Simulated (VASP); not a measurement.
These are PBE GGA, VASP's PBE PAW potentials (set 64) (plane waves; VASP) values and carry that method's errors.

VASP ran on this input.

### INCAR
```
! general
SYSTEM=Mg2Si
PREC  =Accurate
ENCUT =520   ! plane-wave cut-off (eV)
LREAL =.FALSE.
LASPH =.TRUE.   ! aspherical one-centre terms
ICHARG=11   ! fixed density

! electronic loop
EDIFF =1E-7   ! SCF stop (eV)
NELM  =100   ! most electronic steps
ALGO  =Normal   ! blocked Davidson

! smearing
ISMEAR=0   ! Gaussian
SIGMA =0.05

! functional
GGA   =PE   ! PBE

! output
LWAVE =.FALSE.
LCHARG=.FALSE.
LORBIT=11
```

File KPOINTS:
```
k-points along high-symmetry lines
15
Line-mode
Reciprocal
  0.000000   0.000000   0.000000 ! GAMMA
  0.500000   0.000000   0.500000 ! X

  0.500000   0.000000   0.500000 ! X
  0.625000   0.250000   0.625000 ! U

  0.375000   0.375000   0.750000 ! K
  0.000000   0.000000   0.000000 ! GAMMA

  0.000000   0.000000   0.000000 ! GAMMA
  0.500000   0.500000   0.500000 ! L

  0.500000   0.500000   0.500000 ! L
  0.500000   0.250000   0.750000 ! W

  0.500000   0.250000   0.750000 ! W
  0.500000   0.000000   0.500000 ! X
```

File POSCAR:
```
Mg2Si
1
   -0.0000000000     3.1799883559     3.1799883559
    3.1799883559    -0.0000000000     3.1799883559
    3.1799883559     3.1799883559    -0.0000000000
Mg Si
2 1
Direct
  0.2500000000   0.2500000000   0.2500000000
  0.7500000000   0.7500000000   0.7500000000
  0.0000000000   0.0000000000   0.0000000000
```

POTCAR, in this order: Mg Si (PBE.64 set). Program: vasp_std. Read from the step before: CHGCAR.

Output

File OSZICAR:
```
       N       E                     dE             d eps       ncg     rms          rms(c)
DAV:   1     0.592757148286E+01    0.59276E+01   -0.28028E+03  1440   0.718E+02
DAV:   2    -0.738914897728E+01   -0.13317E+02   -0.12915E+02  2024   0.620E+01
DAV:   3    -0.774174737508E+01   -0.35260E+00   -0.32481E+00  1944   0.105E+01
DAV:   4    -0.774429609722E+01   -0.25487E-02   -0.25482E-02  2304   0.849E-01
DAV:   5    -0.774431045612E+01   -0.14359E-04   -0.14358E-04  2008   0.440E-02
DAV:   6    -0.774431049041E+01   -0.34287E-07   -0.34640E-07  2312   0.235E-03
   1 F= -.77443105E+01 E0= -.77442895E+01  d E =-.419946E-04
```

### OUTCAR
```
 val. band max:        3.5699923812   @ k =   0.0000   0.0000   0.0000

 cond. band min:       3.7822415919   @ k =   0.5000   0.0000   0.5000



 k-point     1 :       0.0000    0.0000    0.0000
  band No.  band energies     occupation
      1      -5.5222      2.00000
      2       3.5700      1.99847
      3       3.5700      1.99847
      4       3.5700      1.99847
      5       5.4211      0.00000
      6       6.1325      0.00000
      7       6.1325      0.00000
      8       6.1325      0.00000

 k-point     2 :       0.0357    0.0000    0.0357
  band No.  band energies     occupation
      1      -5.5069      2.00000
      2       3.4474      2.00000
      3       3.5169      2.00000
      4       3.5169      2.00000
      5       5.5519      0.00000
      6       6.0809      0.00000
      7       6.2071      0.00000
      8       6.2071      0.00000

 k-point     3 :       0.0714    0.0000    0.0714
  band No.  band energies     occupation
      1      -5.4610      2.00000
      2       3.1511      2.00000
      3       3.3746      2.00000
      4       3.3746      2.00000
      5       5.8642      0.00000
      6       5.9387      0.00000
      7       6.4131      0.00000
      8       6.4131      0.00000

 k-point     4 :       0.1071    0.0000    0.1071
  band No.  band energies     occupation
      1      -5.3850      2.00000
      2       2.7788      2.00000
      3       3.1781      2.00000
      4       3.1781      2.00000
      5       5.7347      0.00000
      6       6.2186      0.00000
      7       6.7143      0.00000
      8       6.7143      0.00000

 k-point     5 :       0.1429    0.0000    0.1429
  band No.  band energies     occupation
      1      -5.2797      2.00000
      2       2.3785      2.00000
      3       2.9580      2.00000
      4       2.9580      2.00000
      5       5.4980      0.00000
      6       6.4099      0.00000
      7       7.0780      0.00000
      8       7.0780      0.00000
...
```

The density is held fixed in this step, so its total energy and stress have no physical meaning.

The compound is Mg2Si in the antifluorite structure. It was relaxed first.
